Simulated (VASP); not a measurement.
# YbSi (Pm-3m) in VASP: notebook

YbSi is run at these levels: PBE; tasks: single point.

All numbers are computed with VASP 6.6.1; they aren't measurements. Logs are shortened: lines on timing, memory, paths and dates and some standing lists are left out, and cuts for length are marked.

## 1. The cell of the first run

Symmetry: Pm-3m, No. 221, cubic system. Conventional cell: a = 3.519 Å, b = 3.519 Å, c = 3.519 Å, α = 90.00°, β = 90.00°, γ = 90.00°. Within 4.0 Å of Yb (site symmetry m-3m) lie 8 Si at 3.05 Å and 6 Yb at 3.52 Å. Si (site symmetry m-3m) has 8 Yb at 3.05 Å and 6 Si at 3.52 Å within 4.0 Å.

## 2. Single point, PBE (21.79 Å³/atom)

INCAR reads:

```
SYSTEM = YbSi
ALGO = Normal
EDIFF = 1E-6
ENCUT = 600
GGA = PE
GGA_COMPAT = .FALSE.
ISIF = 2
ISMEAR = 0
LASPH = .TRUE.
LCHARG = .FALSE.
LMAXMIX = 6
LREAL = .FALSE.
LWAVE = .FALSE.
NBANDS = 21
NELM = 200
PREC = Accurate
SIGMA = 0.05
```

KPOINTS reads:

```
k-points
0
G
  10 10 10
  0 0 0
```

POSCAR reads:

```
YbSi
1.0
    3.5190312881      0.0000000000      0.0000000000
    0.0000000000      3.5190312881      0.0000000000
    0.0000000000      0.0000000000      3.5190312881
Yb Si
1 1
Direct
    0.0000000000      0.0000000000      0.0000000000
    0.5000000000      0.5000000000      0.5000000000
```

Potentials or basis: VASP PAW PBE potentials, release 64 (Yb, Si).

Launch:

```
> cat potpaw_PBE.64/Yb/POTCAR potpaw_PBE.64/Si/POTCAR > POTCAR
> mpirun -np 1 vasp_std > vasp.out
```

OUTCAR:

```text
SYSTEM = YbSi
   EDIFF = 1E-6
   ENCUT = 600
   GGA = PE
   ISIF = 2
   ISMEAR = 0
   LASPH = .TRUE.
   LREAL = .FALSE.
   NELM = 200
   PREC = Accurate

 ion  position               nearest neighbor table
   1  0.000  0.000  0.000-   2 3.05   2 3.05   2 3.05   2 3.05   2 3.05   2 3.05   2 3.05   2 3.05

   2  0.500  0.500  0.500-   1 3.05   1 3.05   1 3.05   1 3.05   1 3.05   1 3.05   1 3.05   1 3.05

  LATTYP: Found a simple cubic cell.
 ALAT       =     3.5190312881

  Lattice vectors:

 A1 = (   3.5190312881,   0.0000000000,   0.0000000000)
 A2 = (   0.0000000000,   3.5190312881,   0.0000000000)
 A3 = (   0.0000000000,   0.0000000000,   3.5190312881)

Analysis of symmetry for initial positions (statically):
=====================================================================
 Subroutine PRICEL returns:
 Original cell was already a primitive cell.

 Routine SETGRP: Setting up the symmetry group for a
 simple cubic supercell.

 Subroutine GETGRP returns: Found 48 space group operations
 (whereof 48 operations were pure point group operations)
 out of a pool of 48 trial point group operations.

The static configuration has the point symmetry O_h .

Analysis of symmetry for dynamics (positions and initial velocities):
=====================================================================
 Subroutine PRICEL returns:
 Original cell was already a primitive cell.

 Routine SETGRP: Setting up the symmetry group for a
 simple cubic supercell.

 Subroutine GETGRP returns: Found 48 space group operations
 (whereof 48 operations were pure point group operations)
 out of a pool of 48 trial point group operations.

The dynamic configuration has the point symmetry O_h .

 Subroutine INISYM returns: Found 48 space group operations
 (whereof 48 operations are pure point group operations),
 and found     1 'primitive' translations

----------------------------------------------------------------------------------------

                                     Primitive cell

  volume of cell :      43.5782

  direct lattice vectors                    reciprocal lattice vectors
     3.519031288  0.000000000  0.000000000     0.284169113  0.000000000  0.000000000
     0.000000000  3.519031288  0.000000000     0.000000000  0.284169113  0.000000000
     0.000000000  0.000000000  3.519031288     0.000000000  0.000000000  0.284169113

  length of vectors
     3.519031288  3.519031288  3.519031288     0.284169113  0.284169113  0.284169113

  position of ions in fractional coordinates (direct lattice)
     0.000000000  0.000000000  0.000000000
     0.500000000  0.500000000  0.500000000

  ion indices of the primitive-cell ions
   primitive index   ion index
                 1           1
                 2           2

----------------------------------------------------------------------------------------

 KPOINTS: k-points

Automatic generation of k-mesh.
 Grid dimensions read from file:
 generate k-points for:   10   10   10

 Generating k-lattice:

  Cartesian coordinates                     Fractional coordinates (reciprocal lattice)
     0.028416911  0.000000000  0.000000000     0.100000000  0.000000000  0.000000000
     0.000000000  0.028416911  0.000000000     0.000000000  0.100000000  0.000000000
     0.000000000  0.000000000  0.028416911     0.000000000  0.000000000  0.100000000

  Length of vectors
     0.028416911  0.028416911  0.028416911

  Shift w.r.t. Gamma in fractional coordinates (k-lattice)
     0.000000000  0.000000000  0.000000000

 Subroutine IBZKPT returns following result:
 ===========================================

 Found     56 irreducible k-points:

 Following reciprocal coordinates:
            Coordinates               Weight
  0.000000  0.000000  0.000000      1.000000
  0.100000  0.000000  0.000000      6.000000
  0.200000  0.000000  0.000000      6.000000
  0.300000  0.000000  0.000000      6.000000
  0.400000  0.000000  0.000000      6.000000
  0.500000  0.000000  0.000000      3.000000
[... 16 lines left out ...]
  0.200000  0.100000  0.100000     24.000000
  0.300000  0.100000  0.100000     24.000000
 [... further k-points ...]
   k-points           NKPTS =     56   k-points in BZ     NKDIM =     56   number of bands    NBANDS=     21
   number of dos      NEDOS =    301   number of ions     NIONS =      2
   total plane-waves  NPLWV =  21952
   dimension x,y,z NGX =    28 NGY =   28 NGZ =   28
   dimension x,y,z NGXF=    56 NGYF=   56 NGZF=   56
   ions per type =               1   1
   NGX,Y,Z   is equivalent  to a cutoff of  13.23, 13.23, 13.23 a.u.
   NGXF,Y,Z  is equivalent  to a cutoff of  26.46, 26.46, 26.46 a.u.
 SYSTEM =  YbSi
   PREC   = accura    normal or accurate (medium, high low for compatibility)
   ISTART =      0    job   : 0-new  1-cont  2-samecut
   ICHARG =      2    charge: 1-file 2-atom 10-const
   ISPIN  =      1    spin polarized calculation?
   LNONCOLLINEAR =      F non collinear calculations
   LSORBIT =      F    spin-orbit coupling
   LASPH  =      T    aspherical Exc in radial PAW
   ENCUT  =  600.0 eV  44.10 Ry    6.64 a.u.   7.03  7.03  7.03*2*pi/ulx,y,z
   NELM   =    200;   NELMIN=  2; NELMDL= -5     # of ELM steps
   EDIFF  = 0.1E-05   stopping-criterion for ELM
   LREAL  =      F    real-space projection
   EDIFFG = 0.1E-04   stopping-criterion for IOM
   NSW    =      0    number of steps for IOM
   IBRION =     -1    ionic relax: 0-MD 1-quasi-New 2-CG
   NFREE  =      0    steps in history (QN), initial steepest desc. (CG)
   ISIF   =      2    stress and relaxation
   ISYM   =      2    0-nonsym 1-usesym 2-fastsym
   POTIM  = 0.5000    time-step for ionic-motion
   TEBEG  =    0.0;   TEEND  =   0.0 temperature during run
   PSTRESS=    0.0 pullay stress
   NELECT =      28.0000    total number of electrons
   NUPDOWN=      -1.0000    fix difference up-down
   EMIN   =  10.00;   EMAX   =-10.00  energy-range for DOS
   EFERMI =   0.00;   METHOD = LEGACY
   ISMEAR =     0;   SIGMA  =   0.05  broadening in eV -4-tet -1-fermi 0-gaus
   EFERMI_NEDOS =   21; number of points for ismear=-14 and -15
   IALGO  =     38    algorithm
   IMIX   =      4    mixing-type and parameters
     AMIX     =   0.40;   BMIX     =  1.00
     AMIX_MAG =   1.60;   BMIX_MAG =  1.00
  volume/ion in A,a.u.               =      21.79       147.04
  Fermi-wavevector in a.u.,A,eV,Ry     =   1.412660  2.669541 27.151907  1.995609
  Thomas-Fermi vector in A             =   2.534386
   LORBIT       =      0    0 simple, 1 ext, 2 COOP (PROOUT), +10 PAW based schemes
   GGA     = PE    functional components
   LHFCALC =     F    Hartree Fock is set to
   AEXX    =    0.0000 exact exchange contribution
   IVDW    =     0    specifies the selected vdW correction
   LEPSILON=     F    determine dielectric tensor
   LRPA    =     F    only Hartree local field effects (RPA)
 non-spin polarized calculation
 Gauss-broadening in eV      SIGMA  =   0.05
  energy-cutoff  :      600.00
  volume of cell :       43.58
 maximum number of plane-waves:      1472
   NGX = 15   NGY = 15   NGZ = 15

 number of electron      28.0000019 magnetization

 Free energy of the ion-electron system (eV)
  ---------------------------------------------------
  ext. energy  EPLUGINS =         0.00000000
  ---------------------------------------------------
  free energy    TOTEN  =        -9.75999099 eV

  energy without entropy =       -9.75667574  energy(sigma->0) =       -9.75833337

 E-fermi :   4.5280     XC(G=0): -10.7384

 val. band max:        4.5246907984   @ k =   0.3000   0.3000   0.2000
 cond. band min:       4.5328991425   @ k =   0.2000   0.1000   0.0000
 fundamental gap:      0.0082083441
 Fermi energy:         4.5280107278

 k-point     1 :       0.0000    0.0000    0.0000
  band No.  band energies     occupation
      1     -46.9579      2.00000
      2     -19.1418      2.00000
      3     -19.1418      2.00000
      4     -19.1418      2.00000
      5      -5.1255      2.00000
      6       3.9456      2.00000
[... 13 lines left out ...]
     20      10.1405      0.00000
     21      10.1405      0.00000

 k-point     2 :       0.1000    0.0000    0.0000
  band No.  band energies     occupation
      1     -46.9567      2.00000
      2     -19.1752      2.00000
      3     -19.1388      2.00000
      4     -19.1388      2.00000
      5      -4.9872      2.00000
      6       3.7690      2.00000
[... 13 lines left out ...]
     20      10.2918      0.00000
     21      10.5369      0.00000

 k-point     3 :       0.2000    0.0000    0.0000
  band No.  band energies     occupation
      1     -46.9538      2.00000
      2     -19.2614      2.00000
      3     -19.1308      2.00000
      4     -19.1308      2.00000
      5      -4.5885      2.00000
      6       2.6981      2.00000
[... 13 lines left out ...]
     20      10.7050      0.00000
     21      11.6064      0.00000

 k-point     4 :       0.3000    0.0000    0.0000
  band No.  band energies     occupation
      1     -46.9502      2.00000
      2     -19.3654      2.00000
      3     -19.1209      2.00000
      4     -19.1209      2.00000
      5      -3.9784      2.00000
      6       1.3414      2.00000
[... 13 lines left out ...]
     20      11.3236      0.00000
     21      11.4462      0.00000

 k-point     5 :       0.4000    0.0000    0.0000
  band No.  band energies     occupation
      1     -46.9473      2.00000
      2     -19.4478      2.00000
      3     -19.1129      2.00000
      4     -19.1129      2.00000
      5      -3.2722      2.00000
      6       0.1461      2.00000
[... 13 lines left out ...]
     20      12.1254      0.00000
     21      12.1254      0.00000

 k-point     6 :       0.5000    0.0000    0.0000
  band No.  band energies     occupation
      1     -46.9462      2.00000
      2     -19.4788      2.00000
      3     -19.1098      2.00000
      4     -19.1098      2.00000
      5      -2.8639      2.00000
      6      -0.4295      2.00000
[... 13 lines left out ...]
     20      11.8251      0.00000
     21      12.9816      0.00000

 k-point     7 :       0.1000    0.1000    0.0000
  band No.  band energies     occupation
      1     -46.9556      2.00000
      2     -19.1748      2.00000
      3     -19.1690      2.00000
      4     -19.1358      2.00000
      5      -4.8530      2.00000
      6       3.7734      2.00000
[... 13 lines left out ...]
     20      10.8319      0.00000
     21      11.4050      0.00000
[... 291 lines left out ...]
      1     -46.9359      2.00000
      2     -19.4265      2.00000
      3     -19.3921      2.00000
      4     -19.0830      2.00000
      5      -2.5413      2.00000
      6       1.7262      2.00000
[... 13 lines left out ...]
     20      11.5913      0.00000
     21      12.3893      0.00000

 k-point    21 :       0.5000    0.5000    0.0000
  band No.  band energies     occupation
      1     -46.9348      2.00000
      2     -19.4209      2.00000
      3     -19.4209      2.00000
      4     -19.0802      2.00000
      5      -2.5019      2.00000
      6       2.2152      2.00000
[... 13 lines left out ...]
     20      12.2940      0.00000
     21      12.5237      0.00000

 k-point    22 :       0.1000    0.1000    0.1000
  band No.  band energies     occupation
      1     -46.9545      2.00000
      2     -19.1742      2.00000
      3     -19.1659      2.00000
      4     -19.1659      2.00000
      5      -4.7226      2.00000
      6       3.8070      2.00000
[... 13 lines left out ...]
     20      10.3400      0.00000
     21      12.2360      0.00000

 k-point    23 :       0.2000    0.1000    0.1000
  band No.  band energies     occupation
      1     -46.9516      2.00000
      2     -19.2539      2.00000
      3     -19.1622      2.00000
      4     -19.1575      2.00000
      5      -4.3482      2.00000
      6       2.8323      2.00000
[... 13 lines left out ...]
     20      10.8901      0.00000
     21      13.1631      0.00000

 k-point    24 :       0.3000    0.1000    0.1000
  band No.  band energies     occupation
      1     -46.9480      2.00000
      2     -19.3563      2.00000
      3     -19.1515      2.00000
      4     -19.1472      2.00000
      5      -3.7817      2.00000
      6       1.5243      2.00000
[... 13 lines left out ...]
     20      11.3841      0.00000
     21      12.3747      0.00000

 [... further k-points ...]

------------------------ aborting loop because EDIFF is reached ----------------------------------------

  FORCE on cell =-STRESS in cart. coord.  units (eV):
  Direction    XX          YY          ZZ          XY          YZ          ZX
  --------------------------------------------------------------------------------------
  -------------------------------------------------------------------------------------
  Total       -0.3651234     -0.3651234     -0.3651234      0.0000000      0.0000000     -0.0000000
  in kB      -13.4239681    -13.4239681    -13.4239681      0.0000000      0.0000000     -0.0000000
  external PRESSURE =     -13.4239681 kB  Pullay stress =       0.0000000 kB

 VOLUME and BASIS-vectors are now :
 -----------------------------------------------------------------------------
  energy-cutoff  :      600.00
  volume of cell :       43.58
      direct lattice vectors                 reciprocal lattice vectors
     3.519031288  0.000000000  0.000000000     0.284169113  0.000000000  0.000000000
     0.000000000  3.519031288  0.000000000     0.000000000  0.284169113  0.000000000
     0.000000000  0.000000000  3.519031288     0.000000000  0.000000000  0.284169113

 POSITION                                       TOTAL-FORCE (eV/Angst)
 -----------------------------------------------------------------------------------
      0.00000      0.00000      0.00000         0.000000      0.000000      0.000000
      1.75952      1.75952      1.75952         0.000000      0.000000      0.000000
 -----------------------------------------------------------------------------------
    total drift:                               -0.000000     -0.000000     -0.000000

  FREE ENERGIE OF THE ION-ELECTRON SYSTEM (eV)
  ---------------------------------------------------
  free  energy   TOTEN  =        -9.7599909947 eV

  energy  without entropy=       -9.7566757416  energy(sigma->0) =       -9.75833337
```

It took 8.2 min on 1 thread of Intel Xeon 8481C, shared host; peak memory 0.22 GiB.

What came out:

```yaml
Free_energy: -9.7600 eV
Pressure: -1.3 GPa
Band_gap_on_the_k_mesh: zero (bands 14 and 15 overlap by 1.31 eV)
```

Caveat: spin-orbit coupling is left out, which moves the levels of the heavy elements. Spin polarisation is off, so any magnetic state and its effect on volume and gap are missing.

[end of part 1 of 3]

The gap in the log of VASP goes by the Fermi energy; the results here count the filled bands.